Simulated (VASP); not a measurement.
# SrPb (Cmcm) in VASP: single point with PBEsol

Aim: the single point of SrPb with PBEsol.

All numbers are computed with VASP 6.6.1; they aren't measurements. Logs are shortened: lines on timing, memory, paths and dates and some standing lists are left out, and cuts for length are marked.

## Step 1: Starting point

The structure is orthorhombic, space group Cmcm (No. 63). Conventional cell: a = 5.094 Å, b = 12.349 Å, c = 4.680 Å, α = 90.00°, β = 90.00°, γ = 90.00°. Sr (site symmetry m2m) has 7 Pb at 3.49 to 3.70 Å as nearest neighbours. Pb (site symmetry m2m) is surrounded by 2 Pb at 3.12 Å and 5 Sr at 3.49 to 3.51 Å.

The cell comes from a database or a generator and needn't be the stable form of this composition.

## Step 2: Single point, PBEsol

Contents of INCAR:

```
PREC     = Accurate       # precision mode
ENCUT    = 520            # plane-wave cutoff, eV
EDIFF    = 1E-7           # SCF threshold, eV
ISMEAR   = 0              # smearing method
SIGMA    = 0.05           # smearing width, eV
LREAL    = False          # projectors in reciprocal space
LASPH    = True           # aspherical terms in the spheres
NELM     = 100            # most SCF steps
ALGO     = Fast           # electronic algorithm
ISIF     = 2              # what is computed and relaxed
LWAVE    = False          # write WAVECAR
LCHARG   = False          # write CHGCAR
GGA      = PS             # functional
NBANDS   = 32             # bands
```

Contents of KPOINTS:

```
regular mesh
0
Gamma
  8 8 8
```

Contents of POSCAR:

```
SrPb
1.0
    2.5471020133     -6.1745431016      0.0000000000
    2.5471020133      6.1745431016      0.0000000000
    0.0000000000      0.0000000000      4.6800838591
Sr Pb
2 2
Direct
    0.8665025143      0.1334974857      0.2500000000
    0.1334974857      0.8665025143      0.7500000000
    0.5835316571      0.4164683429      0.2500000000
    0.4164683429      0.5835316571      0.7500000000
```

Potentials or basis: VASP PAW PBE potentials, release 64 (Sr_sv, Pb_d).

Started as:

```
$ cat potpaw_PBE.64/Sr_sv/POTCAR potpaw_PBE.64/Pb_d/POTCAR > POTCAR
$ mpirun -np 1 vasp_std > vasp.out
```

OUTCAR:

```text
PREC = Accurate
   ENCUT = 520
   EDIFF = 1E-7
   ISMEAR = 0
   LREAL = False
   LASPH = True
   NELM = 100
   ISIF = 2
   GGA = PS

 ion  position               nearest neighbor table
   1  0.867  0.133  0.250-   3 3.49   4 3.51   4 3.51   4 3.51   4 3.51   3 3.70   3 3.70   2 4.04
                             2 4.04   2 4.50   2 4.50   2 4.50   2 4.50
   2  0.133  0.867  0.750-   4 3.49   3 3.51   3 3.51   3 3.51   3 3.51   4 3.70   4 3.70   1 4.04
                             1 4.04   1 4.50   1 4.50   1 4.50   1 4.50
   3  0.584  0.416  0.250-   4 3.12   4 3.12   1 3.49   2 3.51   2 3.51   2 3.51   2 3.51   1 3.70
                             1 3.70
   4  0.416  0.584  0.750-   3 3.12   3 3.12   2 3.49   1 3.51   1 3.51   1 3.51   1 3.51   2 3.70
                             2 3.70

  LATTYP: Found a base centered orthorhombic cell.
 ALAT       =     5.0942040266
 B/A-ratio  =     2.4241444078
 C/A-ratio  =     0.9187075811

  Lattice vectors:

 A1 = (   2.5471020133,  -6.1745431016,   0.0000000000)
 A2 = (   2.5471020133,   6.1745431016,   0.0000000000)
 A3 = (   0.0000000000,   0.0000000000,   4.6800838591)

Analysis of symmetry for initial positions (statically):
=====================================================================
 Subroutine PRICEL returns:
 Original cell was already a primitive cell.

 Routine SETGRP: Setting up the symmetry group for a
 base centered orthorhombic supercell.

 Subroutine GETGRP returns: Found  8 space group operations
 (whereof  4 operations were pure point group operations)
 out of a pool of  8 trial point group operations.

The static configuration has the point symmetry C_2h.
 The point group associated with its full space group is D_2h.

Analysis of symmetry for dynamics (positions and initial velocities):
=====================================================================
 Subroutine PRICEL returns:
 Original cell was already a primitive cell.

 Routine SETGRP: Setting up the symmetry group for a
 base centered orthorhombic supercell.

 Subroutine GETGRP returns: Found  8 space group operations
 (whereof  4 operations were pure point group operations)
 out of a pool of  8 trial point group operations.

The dynamic configuration has the point symmetry C_2h.
 The point group associated with its full space group is D_2h.

 Subroutine INISYM returns: Found  8 space group operations
 (whereof  4 operations are pure point group operations),
 and found     1 'primitive' translations

----------------------------------------------------------------------------------------

                                     Primitive cell

  volume of cell :     147.2091

  direct lattice vectors                    reciprocal lattice vectors
     2.547102013 -6.174543102  0.000000000     0.196301521 -0.080977652  0.000000000
     2.547102013  6.174543102  0.000000000     0.196301521  0.080977652  0.000000000
     0.000000000  0.000000000  4.680083859     0.000000000  0.000000000  0.213671385

  length of vectors
     6.679274750  6.679274750  4.680083859     0.212347986  0.212347986  0.213671385

  position of ions in fractional coordinates (direct lattice)
     0.866502514  0.133497486  0.250000000
     0.133497486  0.866502514  0.750000000
     0.583531657  0.416468343  0.250000000
     0.416468343  0.583531657  0.750000000

  ion indices of the primitive-cell ions
   primitive index   ion index
                 1           1
                 2           2
                 3           3
                 4           4

----------------------------------------------------------------------------------------

 KPOINTS: regular mesh

Automatic generation of k-mesh.
 Grid dimensions read from file:
 generate k-points for:    8    8    8

 Generating k-lattice:

  Cartesian coordinates                     Fractional coordinates (reciprocal lattice)
     0.024537690 -0.010122206  0.000000000     0.125000000 -0.000000000  0.000000000
     0.024537690  0.010122206  0.000000000    -0.000000000  0.125000000  0.000000000
     0.000000000  0.000000000  0.026708923     0.000000000  0.000000000  0.125000000

  Length of vectors
     0.026543498  0.026543498  0.026708923

  Shift w.r.t. Gamma in fractional coordinates (k-lattice)
     0.000000000  0.000000000  0.000000000

 Subroutine IBZKPT returns following result:
 ===========================================

 Found    105 irreducible k-points:

 Following reciprocal coordinates:
            Coordinates               Weight
  0.000000  0.000000  0.000000      1.000000
  0.125000  0.000000  0.000000      4.000000
  0.250000  0.000000  0.000000      4.000000
  0.375000  0.000000  0.000000      4.000000
  0.500000  0.000000  0.000000      2.000000
  0.125000  0.125000  0.000000      2.000000
[... 16 lines left out ...]
  0.125000  0.000000  0.125000      8.000000
  0.250000  0.000000  0.125000      8.000000
 [... further k-points ...]
   k-points           NKPTS =    105   k-points in BZ     NKDIM =    105   number of bands    NBANDS=     32
   number of dos      NEDOS =    301   number of ions     NIONS =      4
   total plane-waves  NPLWV =  90000
   dimension x,y,z NGX =    50 NGY =   50 NGZ =   36
   dimension x,y,z NGXF=   100 NGYF=  100 NGZF=   72
   ions per type =               2   2
   NGX,Y,Z   is equivalent  to a cutoff of  12.44, 12.44, 12.79 a.u.
   NGXF,Y,Z  is equivalent  to a cutoff of  24.89, 24.89, 25.58 a.u.
 SYSTEM =  unknown system
   PREC   = accura    normal or accurate (medium, high low for compatibility)
   ISTART =      0    job   : 0-new  1-cont  2-samecut
   ICHARG =      2    charge: 1-file 2-atom 10-const
   ISPIN  =      1    spin polarized calculation?
   LNONCOLLINEAR =      F non collinear calculations
   LSORBIT =      F    spin-orbit coupling
   LASPH  =      T    aspherical Exc in radial PAW
   ENCUT  =  520.0 eV  38.22 Ry    6.18 a.u.  12.42 12.42  8.70*2*pi/ulx,y,z
   NELM   =    100;   NELMIN=  2; NELMDL= -5     # of ELM steps
   EDIFF  = 0.1E-06   stopping-criterion for ELM
   LREAL  =      F    real-space projection
   EDIFFG = 0.1E-05   stopping-criterion for IOM
   NSW    =      0    number of steps for IOM
   IBRION =     -1    ionic relax: 0-MD 1-quasi-New 2-CG
   NFREE  =      0    steps in history (QN), initial steepest desc. (CG)
   ISIF   =      2    stress and relaxation
   ISYM   =      2    0-nonsym 1-usesym 2-fastsym
   POTIM  = 0.5000    time-step for ionic-motion
   TEBEG  =    0.0;   TEEND  =   0.0 temperature during run
   PSTRESS=    0.0 pullay stress
   NELECT =      48.0000    total number of electrons
   NUPDOWN=      -1.0000    fix difference up-down
   EMIN   =  10.00;   EMAX   =-10.00  energy-range for DOS
   EFERMI =   0.00;   METHOD = LEGACY
   ISMEAR =     0;   SIGMA  =   0.05  broadening in eV -4-tet -1-fermi 0-gaus
   EFERMI_NEDOS =   21; number of points for ismear=-14 and -15
   IALGO  =     68    algorithm
   IMIX   =      4    mixing-type and parameters
     AMIX     =   0.40;   BMIX     =  1.00
     AMIX_MAG =   1.60;   BMIX_MAG =  1.00
  volume/ion in A,a.u.               =      36.80       248.35
  Fermi-wavevector in a.u.,A,eV,Ry     =   1.126792  2.129328 17.274767  1.269660
  Thomas-Fermi vector in A             =   2.263475
   LORBIT       =      0    0 simple, 1 ext, 2 COOP (PROOUT), +10 PAW based schemes
   GGA     = PS    functional components
   LHFCALC =     F    Hartree Fock is set to
   AEXX    =    0.0000 exact exchange contribution
   IVDW    =     0    specifies the selected vdW correction
   LEPSILON=     F    determine dielectric tensor
   LRPA    =     F    only Hartree local field effects (RPA)
 non-spin polarized calculation
 RMM-DIIS sequential band-by-band and
 Gauss-broadening in eV      SIGMA  =   0.05
  energy-cutoff  :      520.00
  volume of cell :      147.21
 maximum number of plane-waves:      4010
 NGX is ok and might be reduce to    50
   NGX = 25   NGY = 25   NGZ = 17

 number of electron      47.9999996 magnetization

 Free energy of the ion-electron system (eV)
  ---------------------------------------------------
  ext. energy  EPLUGINS =         0.00000000
  ---------------------------------------------------
  free energy    TOTEN  =       -13.98455724 eV

  energy without entropy =      -13.98244135  energy(sigma->0) =      -13.98349929

 E-fermi :   4.1224     XC(G=0):  -8.9836

 val. band max:        4.1220408737   @ k =  -0.2500   0.2500   0.3750
 cond. band min:       4.1295201798   @ k =  -0.1250   0.1250   0.2500
 fundamental gap:      0.0074793061
 Fermi energy:         4.1224023824

 k-point     1 :       0.0000    0.0000    0.0000
  band No.  band energies     occupation
      1     -31.8790      2.00000
      2     -31.8639      2.00000
      3     -14.0324      2.00000
      4     -13.9298      2.00000
      5     -13.9076      2.00000
      6     -13.9010      2.00000
[... 24 lines left out ...]
     31       7.4007      0.00000
     32       7.5755      0.00000

 k-point     2 :       0.1250    0.0000    0.0000
  band No.  band energies     occupation
      1     -31.8786      2.00000
      2     -31.8642      2.00000
      3     -14.0302      2.00000
      4     -13.9356      2.00000
      5     -13.9136      2.00000
      6     -13.9033      2.00000
[... 24 lines left out ...]
     31       7.4622      0.00000
     32       7.9123      0.00000

 k-point     3 :       0.2500    0.0000    0.0000
  band No.  band energies     occupation
      1     -31.8776      2.00000
      2     -31.8648      2.00000
      3     -14.0246      2.00000
      4     -13.9508      2.00000
      5     -13.9261      2.00000
      6     -13.9084      2.00000
[... 24 lines left out ...]
     31       7.7617      0.00000
     32       8.0688      0.00000

 k-point     4 :       0.3750    0.0000    0.0000
  band No.  band energies     occupation
      1     -31.8765      2.00000
      2     -31.8656      2.00000
      3     -14.0186      2.00000
      4     -13.9682      2.00000
      5     -13.9354      2.00000
      6     -13.9126      2.00000
[... 654 lines left out ...]
     31       7.6177      0.00000
     32       7.7898      0.00000

 k-point    23 :       0.1250    0.0000    0.1250
  band No.  band energies     occupation
      1     -31.8779      2.00000
      2     -31.8645      2.00000
      3     -14.0244      2.00000
      4     -13.9373      2.00000
      5     -13.9181      2.00000
      6     -13.9109      2.00000
[... 24 lines left out ...]
     31       7.6329      0.00000
     32       7.6986      0.00000

 k-point    24 :       0.2500    0.0000    0.1250
  band No.  band energies     occupation
      1     -31.8769      2.00000
      2     -31.8651      2.00000
      3     -14.0197      2.00000
      4     -13.9505      2.00000
      5     -13.9296      2.00000
      6     -13.9149      2.00000
[... 24 lines left out ...]
     31       7.6948      0.00000
     32       8.0417      0.00000

 [... further k-points ...]

------------------------ aborting loop because EDIFF is reached ----------------------------------------

  FORCE on cell =-STRESS in cart. coord.  units (eV):
  Direction    XX          YY          ZZ          XY          YZ          ZX
  --------------------------------------------------------------------------------------
  -------------------------------------------------------------------------------------
  Total       -1.0278348     -1.0100534     -1.0214980      0.0000000      0.0000000      0.0000000
  in kB      -11.1866258    -10.9930984    -11.1176580      0.0000000      0.0000000      0.0000000
  external PRESSURE =     -11.0991274 kB  Pullay stress =       0.0000000 kB

 VOLUME and BASIS-vectors are now :
 -----------------------------------------------------------------------------
  energy-cutoff  :      520.00
  volume of cell :      147.21
      direct lattice vectors                 reciprocal lattice vectors
     2.547102013 -6.174543102  0.000000000     0.196301521 -0.080977652  0.000000000
     2.547102013  6.174543102  0.000000000     0.196301521  0.080977652  0.000000000
     0.000000000  0.000000000  4.680083859     0.000000000  0.000000000  0.213671385

 POSITION                                       TOTAL-FORCE (eV/Angst)
 -----------------------------------------------------------------------------------
      2.54710     -4.52597      1.17002         0.000000      0.000015      0.000000
      2.54710      4.52597      3.51006         0.000000     -0.000015     -0.000000
      2.54710     -1.03154      1.17002         0.000000      0.001385      0.000000
      2.54710      1.03154      3.51006         0.000000     -0.001385     -0.000000
 -----------------------------------------------------------------------------------
    total drift:                                0.000000     -0.000000      0.000000

  FREE ENERGIE OF THE ION-ELECTRON SYSTEM (eV)
  ---------------------------------------------------
  free  energy   TOTEN  =       -13.9845572377 eV

  energy  without entropy=      -13.9824413469  energy(sigma->0) =      -13.98349929
```

Wall time 15 min (1 thread of Intel Xeon 6975P-C (Granite Rapids), shared host); peak memory 0.59 GiB.

Results:

```
Free energy            : -13.9846 eV
Pressure               : -1.1 GPa
Band gap on the k mesh : none (metal or under the smearing width)
```

Levels at points of the mesh, in eV from the Fermi level:
| k point | band 20 | band 21 | band 22 | band 23 | band 24 | band 25 | band 26 | band 27 | band 28 | band 29 |
| --- | --- | --- | --- | --- | --- | --- | --- | --- | --- | --- |
| (0.00, 0.00, 0.00) | -7.12 | -2.07 | -1.18 | -0.84 | 0.17 | 0.72 | 0.88 | 1.88 | 2.13 | 2.85 |
| (0.50, 0.00, 0.00) | -6.95 | -3.25 | -1.97 | -1.27 | -0.88 | 0.67 | 1.10 | 2.05 | 2.69 | 2.99 |
| (0.50, 0.50, 0.00) | -7.39 | -1.08 | -1.03 | -0.89 | -0.87 | 0.31 | 1.81 | 1.87 | 1.93 | 1.95 |
| (0.00, 0.00, 0.50) | -8.43 | -2.24 | -2.24 | -0.88 | -0.88 | -0.27 | -0.27 | 2.09 | 2.09 | 4.12 |
| (0.50, 0.00, 0.50) | -8.36 | -2.22 | -2.22 | -1.43 | -1.43 | 0.27 | 0.27 | 2.76 | 2.76 | 3.31 |
| (0.50, 0.50, 0.50) | -8.30 | -3.16 | -3.16 | -0.64 | -0.64 | 0.99 | 0.99 | 2.73 | 2.73 | 2.83 |

Caveat: the PAW data sets were made with another functional, which shifts forces and pressure a little. The run has no spin-orbit coupling, so splittings on Pb are missing.
